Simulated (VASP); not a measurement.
Level of theory: LDA (Ceperley-Alder, Perdew-Zunger), VASP's LDA PAW potentials (set 64) (plane waves; VASP).

A VASP calculation is set up with these files.

KPOINTS:
```
Automatic mesh
0
Gamma
3 3 3
0 0 0
```

POSCAR:
```
Y
1
    3.6212220000     0.0000000000     0.0000000000
   -1.8106110000     3.1360700000     0.0000000000
    0.0000000000     0.0000000000    11.6513050000
Y
4
Direct
  0.0016900000  -0.0026250000  -0.0008030000
 -0.0016960000   0.0002940000   0.4998380000
  0.3274900000   0.6618990000   0.2511630000
  0.6725150000   0.3404320000   0.7498020000
```

**INCAR**
```
! general
SYSTEM   =  Y
PREC     =  Accurate
ENCUT    =  180
LREAL    =  .FALSE.
LASPH    =  .TRUE.

! electronic loop
EDIFF    =  1E-04
NELM     =  100
ALGO     =  Normal
LMAXMIX  =  4

! smearing
ISMEAR   =  1
SIGMA    =  0.1

! ions
ISIF     =  2

! output
LWAVE    =  .FALSE.
LCHARG   =  .FALSE.
```

POTCAR, in this order: Y_sv (LDA.64 set). Program: vasp_std.

What VASP printed:

**OSZICAR**
```
       N       E                     dE             d eps       ncg     rms          rms(c)
DAV:   1     0.125277867745E+03    0.12528E+03   -0.13362E+04   880   0.784E+02
DAV:   2    -0.100136636408E+02   -0.13529E+03   -0.13223E+03   850   0.217E+02
DAV:   3    -0.274673250632E+02   -0.17454E+02   -0.17121E+02  1240   0.417E+01
DAV:   4    -0.284122069840E+02   -0.94488E+00   -0.89372E+00   998   0.108E+01
DAV:   5    -0.284549497593E+02   -0.42743E-01   -0.42610E-01  1100   0.185E+00    0.412E+01
DAV:   6    -0.277101698930E+02    0.74478E+00   -0.92266E-01   772   0.522E+00    0.258E+01
DAV:   7    -0.275555559262E+02    0.15461E+00   -0.18271E+00   862   0.666E+00    0.294E+00
DAV:   8    -0.275540725821E+02    0.14833E-02   -0.76685E-01   950   0.339E+00    0.284E+00
DAV:   9    -0.275168801250E+02    0.37192E-01   -0.37923E-01  1030   0.221E+00    0.878E-01
DAV:  10    -0.275160781959E+02    0.80193E-03   -0.51723E-02  1112   0.964E-01    0.568E-01
DAV:  11    -0.275152167324E+02    0.86146E-03   -0.11626E-02  1006   0.549E-01    0.250E-01
DAV:  12    -0.275149877951E+02    0.22894E-03   -0.23106E-03   848   0.238E-01    0.601E-02
DAV:  13    -0.275149859160E+02    0.18791E-05   -0.16428E-04   542   0.790E-02
   1 F= -.27514986E+02 E0= -.27518178E+02  d E =0.957559E-02
```

### OUTCAR
```
------------------------ aborting loop because EDIFF is reached ----------------------------------------
  FORCE on cell =-STRESS in cart. coord.  units (eV):
  Direction    XX          YY          ZZ          XY          YZ          ZX
  --------------------------------------------------------------------------------------
  Total       -5.3077552     -5.2402675     -6.0928109     -0.0191234     -0.0002840     -0.0011366
  in kB      -64.2696595    -63.4524753    -73.7756105     -0.2315577     -0.0034388     -0.0137632
  external PRESSURE =     -67.1659151 kB  Pullay stress =       0.0000000 kB
  volume of cell :      132.32
      direct lattice vectors                 reciprocal lattice vectors
     3.621222000  0.000000000  0.000000000     0.276149874  0.159435217  0.000000000
    -1.810611000  3.136070000  0.000000000     0.000000000  0.318870433  0.000000000
     0.000000000  0.000000000 11.651305000     0.000000000  0.000000000  0.085827296
 POSITION                                       TOTAL-FORCE (eV/Angst)
 -----------------------------------------------------------------------------------
     -1.79974      3.12784     11.64195        -0.010053      0.010615      0.057803
      3.61455      0.00092      5.82376         0.003163      0.002207      0.026338
     -0.01253      2.07576      2.92638         0.015360      0.015528     -0.076436
      1.81894      1.06762      8.73617        -0.008471     -0.028350     -0.007705
 -----------------------------------------------------------------------------------
    total drift:                                0.000030      0.000127     -0.000936
  FREE ENERGIE OF THE ION-ELECTRON SYSTEM (eV)
  ---------------------------------------------------
  free  energy   TOTEN  =       -27.5149859160 eV

  energy  without entropy=      -27.5245615032  energy(sigma->0) =      -27.51817778
```
(Selected blocks of OUTCAR.)

**OUTCAR**
```
 val. band max:        2.5522659602   @ k =   0.0000  -0.3333   0.3333

 cond. band min:       2.7174683465   @ k =   0.3333   0.0000   0.0000


 Fermi energy:         2.6196839130

 k-point     1 :       0.0000    0.0000    0.0000
  band No.  band energies     occupation
      1     -39.6572      2.00000
      2     -39.6369      2.00000
      3     -39.6048      2.00000
      4     -39.5797      2.00000
      5     -20.0116      2.00000
      6     -19.7602      2.00000
      7     -19.7116      2.00000
      8     -19.5866      2.00000
      9     -19.5826      2.00000
     10     -19.5566      2.00000
     11     -19.5553      2.00000
     12     -19.5324      2.00000
     13     -19.5312      2.00000
     14     -19.5006      2.00000
     15     -19.4990      2.00000
     16     -19.4435      2.00000
     17      -1.8352      2.00000
     18      -0.4677      2.00000
     19      -0.4542      2.00000
     20       0.8921      2.00000
     21       3.5854     -0.00000
     22       3.6342     -0.00000
     23       3.6767     -0.00000
     24       4.3666     -0.00000
     25       4.3942     -0.00000
     26       4.4362     -0.00000

 k-point     2 :       0.3333    0.0000    0.0000
  band No.  band energies     occupation
      1     -39.6177      2.00000
      2     -39.6069      2.00000
      3     -39.5783      2.00000
      4     -39.5591      2.00000
      5     -19.9377      2.00000
      6     -19.9318      2.00000
      7     -19.8612      2.00000
      8     -19.8322      2.00000
      9     -19.8160      2.00000
     10     -19.6766      2.00000
     11     -19.6406      2.00000
     12     -19.6270      2.00000
     13     -19.6023      2.00000
     14     -19.5912      2.00000
     15     -19.5501      2.00000
     16     -19.5107      2.00000
     17       0.1378      2.00000
     18       0.9185      2.00000
     19       0.9377      2.00000
     20       2.0184      2.00000
     21       2.3912      2.00574
     22       2.7175     -0.04535
...
```

At this cut-off the stress carries a Pulay error, which pulls relaxed volumes low.

The structure was generated: Y was put into an ordered model structure, which need not be its known phase. The cell was not relaxed at this level, atoms are displaced from their ideal sites. The k-mesh is coarse (spacing up to 0.67 per Å, 2π included), so the numbers may not be converged in it. The gap between the printed band edges is an artefact of this mesh: yttrium is a metal. The run is one of a series of settings (EDIFF = 1E-04, ENCUT = 180, GGA removed, KPOINTS 3×3×3 Γ-centred mesh, POTCAR Y_sv (LDA.64 set) against the base run), some of them coarse on purpose.
